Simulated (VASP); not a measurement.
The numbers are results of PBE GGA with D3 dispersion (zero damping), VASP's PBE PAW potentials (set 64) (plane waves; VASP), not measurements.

VASP input:

### POSCAR
```
Tb
1
    1.7487400342    -3.0289061551     0.0000000000
    1.7487400342     3.0289061551     0.0000000000
    0.0000000000     0.0000000000     5.4446612748
Tb
2
Direct
  0.3333330000   0.6666670000   0.2500000000
  0.6666670000   0.3333330000   0.7500000000
```

### KPOINTS
```
Regular mesh
0
G
12 12 7
0 0 0
```

INCAR:
```
SYSTEM = Tb
PREC = Accurate
ENCUT = 520
EDIFF = 1E-7
NELM = 100
ALGO = Normal
LREAL = .FALSE.
LASPH = .TRUE.
ISMEAR = 1
SIGMA = 0.1
GGA = PE
IVDW = 11
LMAXMIX = 6
LWAVE = .FALSE.
LCHARG = .FALSE.
ISIF = 4
IBRION = 2
NSW = 30
EDIFFG = -0.01
```

POTCAR, in this order: Tb_3 (PBE.64 set). Program: vasp_std.

The run wrote:

### OUTCAR
```
 ion  position               nearest neighbor table
   1  0.333  0.667  0.250-   2 3.39   2 3.39   2 3.39   2 3.39   2 3.39   2 3.39
   2  0.667  0.333  0.750-   1 3.39   1 3.39   1 3.39   1 3.39   1 3.39   1 3.39
  LATTYP: Found a hexagonal cell.
 ALAT       =     3.4974796931
 C/A-ratio  =     1.5567384953
 Subroutine PRICEL returns:
 Original cell was already a primitive cell.
 Subroutine GETGRP returns: Found 24 space group operations
The static configuration has the point symmetry D_3d.
 The point group associated with its full space group is D_6h.
The dynamic configuration has the point symmetry D_3d.
 Subroutine INISYM returns: Found 24 space group operations
 Subroutine IBZKPT returns following result:
 Found     76 irreducible k-points:

 Following reciprocal coordinates:
            Coordinates               Weight
  0.000000  0.000000  0.000000      1.000000
  0.083333  0.000000  0.000000      6.000000
  0.166667 -0.000000  0.000000      6.000000
  0.250000 -0.000000  0.000000      6.000000
  0.333333  0.000000  0.000000      6.000000
  0.416667 -0.000000  0.000000      6.000000
  0.500000 -0.000000  0.000000      3.000000
  0.083333  0.083333  0.000000      6.000000
  0.166667  0.083333  0.000000     12.000000
  0.250000  0.083333  0.000000     12.000000
  0.333333  0.083333  0.000000     12.000000
  0.416667  0.083333  0.000000     12.000000
  0.166667  0.166667  0.000000      6.000000
  0.250000  0.166667  0.000000     12.000000
  0.333333  0.166667  0.000000     12.000000
  0.416667  0.166667  0.000000      6.000000
  0.250000  0.250000  0.000000      6.000000
  0.333333  0.250000  0.000000     12.000000
  0.333333  0.333333  0.000000      2.000000
  0.000000  0.000000  0.142857      2.000000
  0.083333  0.000000  0.142857     12.000000
  0.166667 -0.000000  0.142857     12.000000
...
```

OSZICAR:
```
       N       E                     dE             d eps       ncg     rms          rms(c)
DAV:   1     0.450830438744E+02    0.45083E+02   -0.90360E+03  1976   0.126E+03
DAV:   2    -0.674023215404E+01   -0.51823E+02   -0.50739E+02  2096   0.267E+02
DAV:   3    -0.893107342432E+01   -0.21908E+01   -0.20531E+01  2690   0.318E+01
DAV:   4    -0.897912351060E+01   -0.48050E-01   -0.47241E-01  2315   0.471E+00
DAV:   5    -0.898026373391E+01   -0.11402E-02   -0.11398E-02  2676   0.573E-01    0.249E+01
DAV:   6    -0.898803405516E+01   -0.77703E-02   -0.19093E-02  2344   0.120E+00    0.149E+01
DAV:   7    -0.899989618367E+01   -0.11862E-01   -0.35314E-02  2332   0.165E+00    0.235E-01
DAV:   8    -0.899961875649E+01    0.27743E-03   -0.19805E-03  2326   0.372E-01    0.670E-02
DAV:   9    -0.899962057213E+01   -0.18156E-05   -0.20001E-04  2421   0.113E-01    0.301E-02
DAV:  10    -0.899961421313E+01    0.63590E-05   -0.28755E-05  2341   0.411E-02    0.334E-02
DAV:  11    -0.899961502810E+01   -0.81496E-06   -0.33638E-06  2266   0.143E-02    0.161E-03
DAV:  12    -0.899961529374E+01   -0.26564E-06   -0.34159E-07  2353   0.481E-03    0.354E-03
DAV:  13    -0.899961516849E+01    0.12525E-06   -0.34593E-08  1343   0.150E-03    0.638E-04
DAV:  14    -0.899961515583E+01    0.12666E-07   -0.63346E-09  1318   0.752E-04
   1 F= -.97895722E+01 E0= -.97899609E+01  d E =-.978957E+01
       N       E                     dE             d eps       ncg     rms          rms(c)
DAV:   1    -0.900228769136E+01   -0.26725E-02   -0.86733E-02  1996   0.218E+00    0.182E-01
DAV:   2    -0.900118685335E+01    0.11008E-02   -0.14875E-03  2306   0.337E-01    0.118E-01
DAV:   3    -0.900069796177E+01    0.48889E-03   -0.64069E-04  2393   0.200E-01    0.581E-02
DAV:   4    -0.900069943293E+01   -0.14712E-05   -0.91440E-05  2490   0.727E-02    0.292E-02
DAV:   5    -0.900069960572E+01   -0.17279E-06   -0.19580E-06  2492   0.109E-02    0.418E-03
DAV:   6    -0.900069950118E+01    0.10453E-06   -0.23494E-07  2266   0.366E-03    0.121E-03
DAV:   7    -0.900069947684E+01    0.24346E-07   -0.22246E-08  1123   0.130E-03
   2 F= -.97903005E+01 E0= -.97905175E+01  d E =-.728285E-03
       N       E                     dE             d eps       ncg     rms          rms(c)
DAV:   1    -0.900237577149E+01   -0.16763E-02   -0.65906E-02  1986   0.190E+00    0.159E-01
DAV:   2    -0.900153342107E+01    0.84235E-03   -0.11343E-03  2296   0.294E-01    0.105E-01
DAV:   3    -0.900116342968E+01    0.36999E-03   -0.47884E-04  2388   0.173E-01    0.543E-02
DAV:   4    -0.900116391949E+01   -0.48981E-06   -0.69527E-05  2503   0.636E-02    0.262E-02
DAV:   5    -0.900116399556E+01   -0.76068E-07   -0.15037E-06  2495   0.960E-03    0.319E-03
DAV:   6    -0.900116391538E+01    0.80176E-07   -0.17428E-07  1971   0.318E-03
   3 F= -.97904875E+01 E0= -.97905406E+01  d E =-.915286E-03
```

### OUTCAR
```
------------------------ aborting loop because EDIFF is reached ----------------------------------------
 Edisp (eV)   -0.78932
  FORCE on cell =-STRESS in cart. coord.  units (eV):
  Direction    XX          YY          ZZ          XY          YZ          ZX
  --------------------------------------------------------------------------------------
  Total       0.88770     0.88770     0.88385     0.00000    -0.00000     0.00000
  in kB      24.65829    24.65828    24.55144     0.00000    -0.00000     0.00000
  external pressure =       24.62 kB  Pullay stress =        0.00 kB
  volume of cell :       57.68
      direct lattice vectors                 reciprocal lattice vectors
     1.742143552 -3.017480683 -0.000000000     0.287002756 -0.165701144  0.000000000
     1.742143552  3.017480683 -0.000000000     0.287002756  0.165701144 -0.000000000
     0.000000000  0.000000000  5.485970909     0.000000000  0.000000000  0.182283139
 POSITION                                       TOTAL-FORCE (eV/Angst)
 -----------------------------------------------------------------------------------
      1.74214      1.00583      1.37149        -0.000000      0.000000     -0.000000
      1.74214     -1.00583      4.11448         0.000000     -0.000000      0.000000
 -----------------------------------------------------------------------------------
    total drift:                               -0.000002      0.000100     -0.000011
  FREE ENERGIE OF THE ION-ELECTRON SYSTEM (eV)
  ---------------------------------------------------
  free  energy   TOTEN  =        -9.7904874571 eV

  energy  without entropy=       -9.7906469386  energy(sigma->0) =       -9.79054062

 reached required accuracy - stopping structural energy minimisation
```
(Selected blocks of OUTCAR.)

### CONTCAR
```
Tb
   1.00000000000000
     1.7421435520870194   -3.0174806828654930   -0.0000000000000000
     1.7421435520870194    3.0174806828654930   -0.0000000000000000
     0.0000000000000000    0.0000000000000000    5.4859709092533144
  Tb
     2
Direct
     0.3333330000000032    0.6666669999999968    0.2500000000000000
     0.6666669999999968    0.3333330000000032    0.7500000000000000
```

**OUTCAR**
```
 val. band max:        3.7958461507   @ k =   0.4167   0.0833   0.2857

 cond. band min:       3.8130221213   @ k =   0.1667   0.0833   0.4286


 Fermi energy:         3.7961774806

 k-point     1 :       0.0000    0.0000    0.0000
  band No.  band energies     occupation
      1     -19.1247      2.00000
      2     -18.2439      2.00000
      3     -18.2439      2.00000
      4     -18.0860      2.00000
      5     -18.0860      2.00000
      6     -18.0360      2.00000
      7      -1.2862      2.00000
      8       1.4732      2.00000
      9       5.6261     -0.00000
     10       5.6261     -0.00000
     11       5.6434     -0.00000
     12       5.9817      0.00000
     13       6.4210      0.00000

 k-point     2 :       0.0833    0.0000    0.0000
  band No.  band energies     occupation
      1     -19.1024      2.00000
      2     -18.2924      2.00000
      3     -18.2601      2.00000
      4     -18.1375      2.00000
      5     -18.0919      2.00000
      6     -18.0464      2.00000
      7      -1.0948      2.00000
      8       1.6557      2.00000
      9       5.1740     -0.00000
     10       5.3368     -0.00000
     11       5.8075      0.00000
     12       6.1947      0.00000
     13       6.3339      0.00000

 k-point     3 :       0.1667   -0.0000    0.0000
  band No.  band energies     occupation
      1     -19.0384      2.00000
      2     -18.4247      2.00000
      3     -18.3027      2.00000
      4     -18.2731      2.00000
      5     -18.1093      2.00000
      6     -18.0777      2.00000
      7      -0.5570      2.00000
      8       2.1280      2.00000
      9       4.5363     -0.00000
     10       4.6087     -0.00000
     11       5.7380     -0.00000
     12       6.3422      0.00000
     13       6.3910      0.00000

 k-point     4 :       0.2500   -0.0000    0.0000
  band No.  band energies     occupation
      1     -18.9414      2.00000
      2     -18.6045      2.00000
      3     -18.4476      2.00000
...
```

The 4f electrons are frozen in the core of the lanthanide potential, so 4f levels and their magnetism are missing, and the run has no spin polarisation. Tb is a metal: the "val. band max" and "cond. band min" above are only the mesh's levels nearest the Fermi energy, not the edges of a gap.

The compound is Tb in the hcp structure. This cell is one point of a volume scan, at 0.94 of the reference volume. Symmetry was kept, so distortions that lower it aren't found.
